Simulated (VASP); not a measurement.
These are PBE GGA, VASP's PBE PAW potentials (set 64) (plane waves; VASP) values and carry that method's errors.

VASP input:

**INCAR**
```
ALGO = Normal
EDIFF = 1E-12
ENCUT = 300
GGA = PE
ISIF = 2
ISMEAR = 0
LASPH = T
LCHARG = F
LMAXMIX = 4
LREAL = Auto
LWAVE = F
NELM = 100
PREC = Accurate
SIGMA = 0.01
SYSTEM = CdI2
```

### KPOINTS
```
Automatic mesh
0
Gamma
6 6 1
0 0 0
```

File POSCAR:
```
CdI2
1.0
  4.1948930000   0.0000000000   0.0000000000
 -2.0974470000   3.6328840000   0.0000000000
  0.0000000000   0.0000000000  42.4160620000
Cd I
6 12
Direct
  0.3333330000   0.6666670000   0.2500000000
  0.6666670000   0.3333330000   0.7500000000
  0.0000000000   0.0000000000   0.4167000000
  0.0000000000   0.0000000000   0.5833000000
  0.0000000000   0.0000000000   0.0834000000
  0.0000000000   0.0000000000   0.9166000000
  0.6666670000   0.3333330000   0.3771000000
  0.3333330000   0.6666670000   0.6229000000
  0.3333330000   0.6666670000   0.1231000000
  0.6666670000   0.3333330000   0.8769000000
  0.3333330000   0.6666670000   0.9564000000
  0.6666670000   0.3333330000   0.0436000000
  0.6666670000   0.3333330000   0.5437000000
  0.3333330000   0.6666670000   0.4563000000
  0.3333330000   0.6666670000   0.7897000000
  0.6666670000   0.3333330000   0.2103000000
  0.0000000000   0.0000000000   0.7104000000
  0.0000000000   0.0000000000   0.2896000000
```

POTCAR, in this order: Cd I (PBE.64 set). Program: vasp_std.

What VASP printed:

File OSZICAR:
```
...
DAV:  12    -0.326911297593E+02   -0.13939E-01   -0.74377E-03  1426   0.293E-01    0.368E+00
DAV:  13    -0.326952935670E+02   -0.41638E-02   -0.12913E-03  1452   0.999E-02    0.400E+00
DAV:  14    -0.326916322205E+02    0.36613E-02   -0.41915E-04  1388   0.778E-02    0.385E+00
DAV:  15    -0.326669501184E+02    0.24682E-01   -0.29788E-02  1362   0.645E-01    0.222E+00
DAV:  16    -0.326606247503E+02    0.63254E-02   -0.13172E-02  1455   0.347E-01    0.112E+00
DAV:  17    -0.326586780258E+02    0.19467E-02   -0.69355E-03  1388   0.284E-01    0.196E-01
DAV:  18    -0.326588183731E+02   -0.14035E-03   -0.94120E-04  1482   0.891E-02    0.124E-01
DAV:  19    -0.326589878549E+02   -0.16948E-03   -0.16784E-04  1404   0.497E-02    0.266E-01
DAV:  20    -0.326587569406E+02    0.23091E-03   -0.45729E-04  1367   0.877E-02    0.717E-02
DAV:  21    -0.326587409786E+02    0.15962E-04   -0.11241E-04  1423   0.296E-02    0.144E-02
DAV:  22    -0.326587411460E+02   -0.16740E-06   -0.30699E-06  1508   0.608E-03    0.187E-02
DAV:  23    -0.326587421497E+02   -0.10037E-05   -0.42800E-07  1383   0.247E-03    0.131E-02
DAV:  24    -0.326587429378E+02   -0.78814E-06   -0.20673E-07  1436   0.122E-03    0.125E-02
DAV:  25    -0.326587435513E+02   -0.61353E-06   -0.98784E-08  1420   0.160E-03    0.160E-02
DAV:  26    -0.326587429179E+02    0.63349E-06   -0.69965E-07  1372   0.329E-03    0.115E-02
DAV:  27    -0.326587426196E+02    0.29821E-06   -0.50329E-07  1426   0.235E-03    0.620E-03
DAV:  28    -0.326587425952E+02    0.24409E-07   -0.55810E-08  1620   0.746E-04    0.449E-03
DAV:  29    -0.326587425185E+02    0.76690E-07   -0.25449E-08  1396   0.590E-04    0.245E-03
DAV:  30    -0.326587424490E+02    0.69514E-07   -0.14701E-08  1444   0.353E-04    0.747E-04
DAV:  31    -0.326587424394E+02    0.96388E-08   -0.13837E-09  1740   0.116E-04    0.306E-04
DAV:  32    -0.326587424357E+02    0.37035E-08   -0.33674E-10  1452   0.679E-05    0.119E-04
DAV:  33    -0.326587424314E+02    0.43128E-08    0.17900E-11  2172   0.220E-05    0.911E-06
DAV:  34    -0.326587424312E+02    0.14370E-09    0.48876E-11  2524   0.455E-06    0.456E-06
DAV:  35    -0.326587424310E+02    0.21828E-09   -0.27894E-12  2348   0.215E-06    0.550E-06
DAV:  36    -0.326587424312E+02   -0.14552E-09    0.53039E-11  2244   0.128E-06    0.574E-06
DAV:  37    -0.326587424313E+02   -0.11642E-09    0.97030E-11  2388   0.168E-06    0.428E-06
DAV:  38    -0.326587424313E+02   -0.50932E-10    0.23671E-11  2244   0.697E-07    0.127E-06
DAV:  39    -0.326587424313E+02   -0.12733E-10    0.36351E-11  2116   0.241E-07    0.856E-07
DAV:  40    -0.326587424312E+02    0.87311E-10    0.43610E-12  2164   0.280E-07    0.746E-07
DAV:  41    -0.326587424311E+02    0.13279E-09    0.10766E-11  2252   0.184E-07    0.578E-07
DAV:  42    -0.326587424314E+02   -0.24011E-09    0.54146E-11  2100   0.510E-08    0.593E-07
DAV:  43    -0.326587424311E+02    0.27467E-09    0.18163E-11  2124   0.361E-08    0.344E-07
DAV:  44    -0.326587424312E+02   -0.12187E-09    0.55828E-11  2196   0.348E-08    0.590E-08
DAV:  45    -0.326587424310E+02    0.16917E-09   -0.24433E-11  2028   0.110E-08    0.512E-08
DAV:  46    -0.326587424311E+02   -0.11278E-09   -0.67917E-12  2084   0.110E-08    0.265E-08
DAV:  47    -0.326587424317E+02   -0.57116E-09    0.47518E-11  1980   0.588E-09    0.181E-08
DAV:  48    -0.326587424310E+02    0.70577E-09    0.81209E-11  1884   0.234E-09    0.149E-08
DAV:  49    -0.326587424313E+02   -0.28194E-09    0.76987E-11  1948   0.117E-09    0.863E-09
DAV:  50    -0.326587424314E+02   -0.11096E-09    0.21559E-11  1876   0.624E-10    0.767E-09
DAV:  51    -0.326587424317E+02   -0.30195E-09    0.24195E-11  2020   0.264E-09    0.281E-09
DAV:  52    -0.326587424313E+02    0.40018E-09    0.28064E-11  1796   0.969E-10    0.138E-09
DAV:  53    -0.326587424312E+02    0.10550E-09    0.77247E-11  1836   0.409E-10    0.931E-10
DAV:  54    -0.326587424311E+02    0.70941E-10    0.13674E-10  1868   0.341E-10    0.785E-10
DAV:  55    -0.326587424314E+02   -0.23647E-09    0.25734E-11  1892   0.320E-10    0.972E-10
DAV:  56    -0.326587424314E+02   -0.63665E-10    0.11687E-11  1900   0.288E-10    0.621E-10
DAV:  57    -0.326587424310E+02    0.42928E-09    0.35949E-11  1828   0.364E-10    0.332E-10
DAV:  58    -0.326587424310E+02   -0.21828E-10    0.14561E-11  1836   0.463E-10    0.401E-10
DAV:  59    -0.326587424312E+02   -0.16189E-09    0.42296E-11  1884   0.614E-10    0.374E-10
DAV:  60    -0.326587424315E+02   -0.34379E-09    0.27174E-11  1828   0.701E-10    0.199E-10
DAV:  61    -0.326587424312E+02    0.35652E-09    0.26169E-11  1924   0.684E-10    0.215E-10
DAV:  62    -0.326587424311E+02    0.67303E-10    0.52509E-11  1836   0.784E-10    0.123E-10
DAV:  63    -0.326587424316E+02   -0.50386E-09    0.28513E-11  1796   0.858E-10    0.972E-11
DAV:  64    -0.326587424314E+02    0.22737E-09    0.43852E-11  1852   0.830E-10    0.199E-10
DAV:  65    -0.326587424313E+02    0.12187E-09    0.35471E-11  1732   0.913E-10    0.137E-10
DAV:  66    -0.326587424316E+02   -0.34743E-09    0.55200E-11  1791   0.683E-10    0.139E-10
DAV:  67    -0.326587424315E+02    0.56389E-10    0.78274E-11  1884   0.665E-10    0.126E-10
DAV:  68    -0.326587424315E+02    0.32742E-10    0.50066E-11  1796   0.777E-10    0.127E-10
DAV:  69    -0.326587424315E+02   -0.72760E-11    0.27726E-11  1804   0.829E-10    0.135E-10
DAV:  70    -0.326587424309E+02    0.60754E-09    0.60184E-11  1908   0.784E-10    0.138E-10
DAV:  71    -0.326587424315E+02   -0.55843E-09    0.38537E-11  1788   0.752E-10    0.129E-10
DAV:  72    -0.326587424313E+02    0.12551E-09    0.52470E-11  1861   0.757E-10    0.142E-10
DAV:  73    -0.326587424307E+02    0.64938E-09    0.47596E-11  1860   0.797E-10    0.766E-11
DAV:  74    -0.326587424315E+02   -0.82400E-09    0.76842E-11  1820   0.719E-10    0.752E-11
DAV:  75    -0.326587424315E+02    0.58208E-10    0.40508E-11  1828   0.745E-10    0.115E-10
DAV:  76    -0.326587424313E+02    0.19463E-09    0.59596E-11  1836   0.864E-10    0.839E-11
DAV:  77    -0.326587424313E+02   -0.25466E-10    0.75970E-11  1804   0.760E-10    0.589E-11
DAV:  78    -0.326587424313E+02    0.40018E-10    0.31375E-11  1868   0.709E-10    0.600E-11
DAV:  79    -0.326587424314E+02   -0.10550E-09    0.84949E-11  1788   0.772E-10    0.892E-11
DAV:  80    -0.326587424312E+02    0.14552E-09    0.76148E-11  1876   0.814E-10    0.867E-11
DAV:  81    -0.326587424316E+02   -0.33469E-09    0.71789E-11  1892   0.867E-10    0.550E-11
DAV:  82    -0.326587424315E+02    0.45475E-10    0.36867E-11  1812   0.837E-10    0.889E-11
DAV:  83    -0.326587424314E+02    0.11460E-09    0.69198E-11  1972   0.697E-10    0.923E-11
DAV:  84    -0.326587424314E+02    0.18190E-11    0.74916E-11  1876   0.856E-10    0.642E-11
DAV:  85    -0.326587424314E+02   -0.90949E-11    0.37092E-11  1860   0.821E-10    0.832E-11
DAV:  86    -0.326587424314E+02   -0.40018E-10    0.35223E-11  1834   0.836E-10    0.704E-11
DAV:  87    -0.326587424310E+02    0.44929E-09    0.51847E-11  1756   0.773E-10    0.635E-11
DAV:  88    -0.326587424314E+02   -0.41837E-09    0.32596E-11  1844   0.618E-10    0.659E-11
DAV:  89    -0.326587424313E+02    0.15643E-09    0.41420E-11  1852   0.719E-10    0.101E-10
DAV:  90    -0.326587424311E+02    0.12369E-09    0.48666E-11  1788   0.820E-10    0.754E-11
DAV:  91    -0.326587424313E+02   -0.13461E-09    0.68460E-11  1874   0.768E-10    0.662E-11
DAV:  92    -0.326587424317E+02   -0.45657E-09    0.60952E-11  1820   0.692E-10    0.653E-11
DAV:  93    -0.326587424314E+02    0.32014E-09    0.56515E-11  1948   0.643E-10    0.809E-11
DAV:  94    -0.326587424314E+02   -0.21828E-10    0.56821E-11  1884   0.801E-10    0.975E-11
DAV:  95    -0.326587424313E+02    0.16553E-09    0.36455E-11  1804   0.870E-10    0.685E-11
DAV:  96    -0.326587424313E+02   -0.87311E-10    0.67923E-11  1860   0.787E-10    0.850E-11
DAV:  97    -0.326587424317E+02   -0.32014E-09    0.42166E-11  1812   0.826E-10    0.563E-11
DAV:  98    -0.326587424314E+02    0.22737E-09    0.62211E-11  1820   0.823E-10    0.421E-11
DAV:  99    -0.326587424316E+02   -0.13279E-09    0.52472E-11  1916   0.777E-10    0.548E-11
DAV: 100    -0.326587424311E+02    0.46020E-09    0.50922E-11  1916   0.886E-10
   1 F= -.32658742E+02 E0= -.32658742E+02  d E =-.396042E-44
```

**OUTCAR**
```
------------------------ aborting loop EDIFF was not reached (unconverged)  ----------------------------
  FORCE on cell =-STRESS in cart. coord.  units (eV):
  Direction    XX          YY          ZZ          XY          YZ          ZX
  --------------------------------------------------------------------------------------
  Total       13.4627555     13.4627562     12.0247527     -0.0000019     -0.0000000     -0.0000000
  in kB       33.3688914     33.3688931     29.8046462     -0.0000046     -0.0000000     -0.0000000
  external PRESSURE =      32.1808102 kB  Pullay stress =       0.0000000 kB
  volume of cell :      646.40
      direct lattice vectors                 reciprocal lattice vectors
     4.194893000  0.000000000  0.000000000     0.238385103  0.137631733  0.000000000
    -2.097447000  3.632884000  0.000000000     0.000000000  0.275263400  0.000000000
     0.000000000  0.000000000 42.416062000     0.000000000  0.000000000  0.023575975
  FREE ENERGIE OF THE ION-ELECTRON SYSTEM (eV)
  ---------------------------------------------------
  free  energy   TOTEN  =       -32.6587424311 eV

  energy  without entropy=      -32.6587424311  energy(sigma->0) =      -32.65874243
```
(Selected blocks of OUTCAR.)

stdout:
```
...
DAV:  81    -0.326587424316E+02   -0.33469E-09    0.71789E-11  1892   0.867E-10    0.550E-11
DAV:  82    -0.326587424315E+02    0.45475E-10    0.36867E-11  1812   0.837E-10    0.889E-11
DAV:  83    -0.326587424314E+02    0.11460E-09    0.69198E-11  1972   0.697E-10    0.923E-11
DAV:  84    -0.326587424314E+02    0.18190E-11    0.74916E-11  1876   0.856E-10    0.642E-11
DAV:  85    -0.326587424314E+02   -0.90949E-11    0.37092E-11  1860   0.821E-10    0.832E-11
DAV:  86    -0.326587424314E+02   -0.40018E-10    0.35223E-11  1834   0.836E-10    0.704E-11
DAV:  87    -0.326587424310E+02    0.44929E-09    0.51847E-11  1756   0.773E-10    0.635E-11
DAV:  88    -0.326587424314E+02   -0.41837E-09    0.32596E-11  1844   0.618E-10    0.659E-11
DAV:  89    -0.326587424313E+02    0.15643E-09    0.41420E-11  1852   0.719E-10    0.101E-10
DAV:  90    -0.326587424311E+02    0.12369E-09    0.48666E-11  1788   0.820E-10    0.754E-11
DAV:  91    -0.326587424313E+02   -0.13461E-09    0.68460E-11  1874   0.768E-10    0.662E-11
DAV:  92    -0.326587424317E+02   -0.45657E-09    0.60952E-11  1820   0.692E-10    0.653E-11
DAV:  93    -0.326587424314E+02    0.32014E-09    0.56515E-11  1948   0.643E-10    0.809E-11
DAV:  94    -0.326587424314E+02   -0.21828E-10    0.56821E-11  1884   0.801E-10    0.975E-11
DAV:  95    -0.326587424313E+02    0.16553E-09    0.36455E-11  1804   0.870E-10    0.685E-11
DAV:  96    -0.326587424313E+02   -0.87311E-10    0.67923E-11  1860   0.787E-10    0.850E-11
DAV:  97    -0.326587424317E+02   -0.32014E-09    0.42166E-11  1812   0.826E-10    0.563E-11
DAV:  98    -0.326587424314E+02    0.22737E-09    0.62211E-11  1820   0.823E-10    0.421E-11
DAV:  99    -0.326587424316E+02   -0.13279E-09    0.52472E-11  1916   0.777E-10    0.548E-11
DAV: 100    -0.326587424311E+02    0.46020E-09    0.50922E-11  1916   0.886E-10

 -----------------------------------------------------------------------------
|                                                                             |
|           W    W    AA    RRRRR   N    N  II  N    N   GGGG   !!!           |
|           W    W   A  A   R    R  NN   N  II  NN   N  G    G  !!!           |
|           W    W  A    A  R    R  N N  N  II  N N  N  G       !!!           |
|           W WW W  AAAAAA  RRRRR   N  N N  II  N  N N  G  GGG   !            |
|           WW  WW  A    A  R   R   N   NN  II  N   NN  G    G                |
|           W    W  A    A  R    R  N    N  II  N    N   GGGG   !!!           |
|                                                                             |
|     The electronic self-consistency was not achieved in the given           |
|     number of steps (NELM). The forces and other quantities evaluated       |
|     might not be reliable so examine the results carefully. If you find     |
|     spurious results, we suggest increasing NELM, if you were close to      |
|     convergence or switching to a different ALGO or adjusting the           |
|     density mixing parameters otherwise.                                    |
|                                                                             |
 -----------------------------------------------------------------------------

   1 F= -.32658742E+02 E0= -.32658742E+02  d E =-.396042E-44
```

The run stopped at NELM = 100 without meeting EDIFF = 1E-12, but this is no failed SCF: from about step 34 on only the last printed digits of the energy flicker. The threshold lies below the rounding noise of the total energy, so more steps would not help.

At this cut-off the stress carries a Pulay error, which pulls relaxed volumes low.

The structure comes from a computed database's CdI2 entry; how it stands against other phases isn't given here. The cell was scaled from that entry's and not relaxed: the pressure of about 32 kB shows that it is compressed at this level, so the stress isn't that of CdI2 at rest. The run is one of a series of settings (EDIFF = 1E-12 against the base run), some of them coarse on purpose.
